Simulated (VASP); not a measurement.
# BC₂HF₂: constrained RPA: how the levels kept from screening move one pair's Coulomb integrals

BC₂HF₂, molecule in box, 6 atoms in the cell. PBE, constrained RPA for the effective Coulomb interaction; PAW potentials C_GW, B_GW, F_GW, H_GW (PBE set).

Room added around the molecule (Å): 8; Target states: HOMO and LUMO; Empty bands asked for: 401; Cutoff of the response function (eV): 80.

## Input

INCAR.step1:
```
SYSTEM = BHC2F2
  ENCUT = 490
  PREC = Accurate
  ISMEAR = -1
  SIGMA = 0.02
  LASPH = .TRUE.
  EDIFF = 1E-7
  GGA = PE
  ALGO = Normal
  NELM = 150
  LWAVE = .TRUE.
  LCHARG = .FALSE.
```

INCAR.step2, as INCAR.step1 but for:
```
- NELM = 150
+ NELM = 40
+ NELMIN = 12
+ NBANDS = 414
+ LOPTICS = .TRUE.
```

INCAR.step3:
```
SYSTEM = BHC2F2
  ENCUT = 490
  PREC = Accurate
  ISMEAR = -1
  SIGMA = 0.02
  LASPH = .TRUE.
  GGA = PE
  ALGO = CRPA
  NBANDS = 416
  ENCUTGW = 80
  PRECFOCK = Fast
  LOCALIZED_BASIS = BLOCH
  LWAVE = .FALSE.
  LCHARG = .FALSE.
  NTARGET_STATES = 13 14
```

INCAR.step4, as INCAR.step3 but for:
```
+ NCRPA_BANDS = 13 14
```

INCAR.step5 to INCAR.step6 change the same tag again: NCRPA_BANDS = 12 13 14 15, 11 12 13 14 15 16.

KPOINTS:
```
k-points
0
Gamma
  1 1 1
```

POSCAR:
```
BHC2F2
1.0
   11.3100000000      0.0000000000      0.0000000000
    0.0000000000      9.9400000000      0.0000000000
    0.0000000000      0.0000000000     11.8500000000
C B F H
2 1 2 1
Direct
    0.4055658700      0.5666549300      0.5922152000
    0.4643722400      0.5319869300      0.5127468500
    0.5386958400      0.4881841100      0.4123164600
    0.4972811700      0.4026408500      0.3373628700
    0.6465384600      0.5345523200      0.3974894600
    0.3534615400      0.5973591500      0.6626371300
```

Commands (each step's output is kept before the next begins):
```
cat potpaw_PBE.64/C_GW/POTCAR potpaw_PBE.64/B_GW/POTCAR potpaw_PBE.64/F_GW/POTCAR potpaw_PBE.64/H_GW/POTCAR > POTCAR
cp INCAR.step1 INCAR
mpirun -np 4 vasp_std > vasp.out
cp INCAR.step2 INCAR
mpirun -np 4 vasp_std > vasp.out
cp INCAR.step3 INCAR
mpirun -np 4 vasp_std > vasp.out
rm WFULL*.tmp
cp INCAR.step4 INCAR
mpirun -np 4 vasp_std > vasp.out
rm WFULL*.tmp
cp INCAR.step5 INCAR
mpirun -np 4 vasp_std > vasp.out
rm WFULL*.tmp
cp INCAR.step6 INCAR
mpirun -np 4 vasp_std > vasp.out
```

## Result

- Smallest screened Coulomb mean in the table (eV): 7.72
- Largest (eV): 7.80

The same integrals with different levels kept from screening:

| Transitions left out of the screening | Number of target states | Screened Coulomb mean (eV) | Screened exchange between states (eV) | Bare exchange between states (eV) |
|---|---|---|---|---|
| nothing | 2 | 7.72 | 0.14 | 0.17 |
| HOMO and LUMO (bands 13 to 14) | 2 | 7.72 | 0.14 | 0.17 |
| HOMO-1 to LUMO+1 (bands 12 to 15) | 2 | 7.79 | 0.15 | 0.17 |
| HOMO-2 to LUMO+2 (bands 11 to 16) | 2 | 7.80 | 0.15 | 0.17 |

Target levels:

| Band | Energy (eV) | Occupation |
|---|---|---|
| 13 | -7.35 | 1.00 |
| 14 | -2.20 | 0.00 |

VASP 6.6.1 took 343 s on 4 cores (AMD EPYC 7R43 (Zen 3)), a shared host.
